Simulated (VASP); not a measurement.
A VASP calculation is set up with these files.

**INCAR**
```
! general
SYSTEM       =Ta2C
PREC         =Accurate
ENCUT        =400
LREAL        =F
LASPH        =T

! electronic loop
EDIFF        =1E-6
NELM         =100
ALGO         =Normal
LMAXMIX      =6

! smearing
ISMEAR       =0
SIGMA        =0.2

! functional
GGA_COMPAT   =F

! spin
MAGMOM       =9*0.0
LSORBIT      =T
LNONCOLLINEAR=T

! ions
ISIF         =2

! output
LWAVE        =F
LCHARG       =F
LORBIT       =11
```

### POSCAR
```
Ta2C
4.93930
  0.6306338955   0.0000000000   0.0000000000
 -0.3153169477   0.5461450003   0.0000000000
  0.0000000000   0.0000000000   1.0000000000
Ta C
2 1
direct
  0.3333330000   0.6666670000   0.2539000000
  0.6666670000   0.3333330000   0.7461000000
  0.0000000000   0.0000000000   0.0000000000
```

### KPOINTS
```
Automatic mesh
0
gamma
 12 12 7
0 0 0
```

POTCAR, in this order: Ta_pv C (LDA.64 set). Program: vasp_ncl.

Translate this LDA+SOC calculation to the unnamed code.

One equivalent input (not run):
Unnamed-code input:
```yaml
crystal:
  lattice:
    - [3.1148900, 0.0000000, 0.0000000]
    - [-1.5574450, 2.6975740, 0.0000000]
    - [0.0000000, 0.0000000, 4.9393000]
  atoms:
    - { symbol: Ta, position: [0.3333330, 0.6666670, 0.2539000] }
    - { symbol: Ta, position: [0.6666670, 0.3333330, 0.7461000] }
    - { symbol: C, position: [0.0000000, 0.0000000, 0.0000000] }
kpoints:
  mp_grid: { grid: [12, 12, 7] }
hamiltonian:
  xc: lda
  pseudopotentials: { kind: paw }
magnetization: { noncollinear: true, spin_orbit: true }
scf:
  occupations: { method: gaussian, width: 0.2 }
  max_iter: 100
output: { forces: true, stress: true, eigenvalues: true }
```
The two are equivalent in intent, not identical: each code has its own PAW files, so the cut-off isn't converted (ENCUT is set for VASP's; basis.ecutwfc is left out, and the unnamed code then takes the one that its files recommend); the unnamed code stops its SCF on the density residual and VASP on the energy change (EDIFF); the unnamed code's lda is the Perdew-Wang form, while the LDA potentials of VASP carry Perdew-Zunger's.

The structure comes from a computed database's Ta2C entry (P-3m1); how it stands against other phases isn't given here. The cell was not relaxed at this level. The run is one of a series of settings (GGA_COMPAT = .FALSE., LNONCOLLINEAR = .TRUE., LSORBIT = .TRUE., MAGMOM = 0.0 0.0 0.0 0.0 0.0 0.0 0.0 0.0 0.0, program vasp_ncl against the base run), some of them coarse on purpose.
